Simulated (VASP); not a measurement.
A VASP calculation is set up with these files.

File KPOINTS:
```
Automatic mesh
0
Gamma
9 9 9
0 0 0
```

POSCAR:
```
FeAl
1
    2.9100000000     0.0000000000     0.0000000000
    0.0000000000     2.9100000000     0.0000000000
    0.0000000000     0.0000000000     2.9100000000
Al Fe
1 1
Direct
  0.5412371134   0.5171821306   0.5000000000
  0.0000000000   0.0000000000   0.0000000000
```

**INCAR**
```
SYSTEM = FeAl
PREC = Accurate
ENCUT = 400
EDIFF = 1E-6
NELM = 100
ALGO = Normal
LREAL = .FALSE.
LASPH = .TRUE.
ISMEAR = 1
SIGMA = 0.1
GGA = PE
LMAXMIX = 4
LWAVE = .FALSE.
LCHARG = .FALSE.
ISIF = 2
IBRION = 2
NSW = 0
EDIFFG = -0.01
```

POTCAR, in this order: Al Fe (PBE.64 set). Program: vasp_std.

Output

**standard output**
```
 POSCAR found type information on POSCAR AlFe
 POSCAR found :  2 types and       2 ions
 Reading from existing POTCAR
 Reading from existing POTCAR
 LDA part: xc-table for (Slater+PW92), standard interpolation
 POSCAR, INCAR and KPOINTS ok, starting setup
 WAVECAR not read
 entering main loop
       N       E                     dE             d eps       ncg     rms          rms(c)
DAV:   1     0.273489430840E+02    0.27349E+02   -0.43178E+03  3714   0.986E+02
DAV:   2    -0.134052387256E+02   -0.40754E+02   -0.39157E+02  3699   0.168E+02
DAV:   3    -0.144575154785E+02   -0.10523E+01   -0.10359E+01  4330   0.364E+01
DAV:   4    -0.144782217707E+02   -0.20706E-01   -0.20691E-01  4796   0.471E+00
DAV:   5    -0.144785864872E+02   -0.36472E-03   -0.36470E-03  4432   0.525E-01    0.135E+01
DAV:   6    -0.168089355140E+02   -0.23303E+01   -0.78145E+01  4155   0.135E+02    0.191E+01
DAV:   7    -0.125838838146E+02    0.42251E+01   -0.39369E+01  4145   0.848E+01    0.249E+00
DAV:   8    -0.125580794823E+02    0.25804E-01   -0.21562E-01  3897   0.549E+00    0.149E+00
DAV:   9    -0.125433494631E+02    0.14730E-01   -0.59294E-02  4341   0.378E+00    0.381E-01
DAV:  10    -0.125429130899E+02    0.43637E-03   -0.10762E-03  4823   0.422E-01    0.169E-01
DAV:  11    -0.125428741981E+02    0.38892E-04   -0.68221E-05  4067   0.807E-02    0.325E-02
DAV:  12    -0.125428734017E+02    0.79637E-06   -0.43818E-06  4176   0.268E-02
   1 F= -.12542873E+02 E0= -.12542978E+02  d E =0.314471E-03
```

OUTCAR:
```
------------------------ aborting loop because EDIFF is reached ----------------------------------------
  FORCE on cell =-STRESS in cart. coord.  units (eV):
  Direction    XX          YY          ZZ          XY          YZ          ZX
  --------------------------------------------------------------------------------------
  Total       -1.0478518     -0.9395790     -0.9155125      0.1285469      0.0000000      0.0000000
  in kB      -68.1289174    -61.0892690    -59.5245216      8.3578257      0.0000000      0.0000000
  external PRESSURE =     -62.9142360 kB  Pullay stress =       0.0000000 kB
  volume of cell :       24.64
      direct lattice vectors                 reciprocal lattice vectors
     2.910000000  0.000000000  0.000000000     0.343642612  0.000000000  0.000000000
     0.000000000  2.910000000  0.000000000     0.000000000  0.343642612  0.000000000
     0.000000000  0.000000000  2.910000000     0.000000000  0.000000000  0.343642612
 POSITION                                       TOTAL-FORCE (eV/Angst)
 -----------------------------------------------------------------------------------
      1.57500      1.50500      1.45500        -0.850724     -0.366468      0.000000
      0.00000      0.00000      0.00000         0.850724      0.366468      0.000000
 -----------------------------------------------------------------------------------
    total drift:                                0.000467      0.000198      0.000000
  FREE ENERGIE OF THE ION-ELECTRON SYSTEM (eV)
  ---------------------------------------------------
  free  energy   TOTEN  =       -12.5428734017 eV

  energy  without entropy=      -12.5431878727  energy(sigma->0) =      -12.54297823
```
(Selected blocks of OUTCAR.)

Task: Read input and log: which fault does this run have?
(A) LDAUL, LDAUU and LDAUJ hold more entries than there are species
(B) Methfessel-Paxton smearing was used on a material with a gap
(C) IBRION is misspelt, so VASP ignores the line and takes its default
(D) NSW = 0, so the ions never move

Result: D, NSW = 0, so the ions never move. The run ends without an error. Against the sound run, the energy per atom (σ→0) rises by 0.030 eV/atom; the pressure goes up by 1.39 GPa; the largest force rises by 0.921 eV/Å.

To mend it, set NSW = 40.

The mended run (PBE GGA, plane waves, VASP's PBE PAW potentials (set 64)) converges, and its OSZICAR ends with
```
   5 F= -.12602806E+02 E0= -.12602914E+02  d E =-.217431E-04
```

The compound is FeAl in the CsCl type structure. The cell was not relaxed at this level, atoms are displaced from their ideal sites. The run is not spin-polarised, so no magnetic state was tried. The electron count is odd and the run is not spin-polarised, which forces a metal.
